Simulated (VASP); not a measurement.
Consider the following.

```
CELL_PARAMETERS angstrom
      0.00000     2.94048     2.85484
      2.85484     0.00000     2.85484
      2.85484     2.94048     0.00000
ATOMIC_POSITIONS crystal
  Li 0.25000 0.25000 0.25000
  Li 0.75000 0.75000 0.75000
  S  0.00000 0.00000 0.00000
```

Level of theory: PBE GGA, VASP's PBE PAW potentials (set 64) (plane waves; VASP). Numerical set-up: 600 eV cut-off, 6×6×6 Γ-centred mesh, Gaussian smearing of 0.050 eV, potentials Li_sv S.

Give the stress tensor in GPa (positive for a compressed cell).

```
-0.69   0.00   0.00
 0.00  -2.61   0.00
 0.00   0.00  -0.69
```
The pressure is its mean diagonal, -1.33 GPa.

The compound is Li2S in the antifluorite structure. This cell was strained or had an atom moved on purpose.
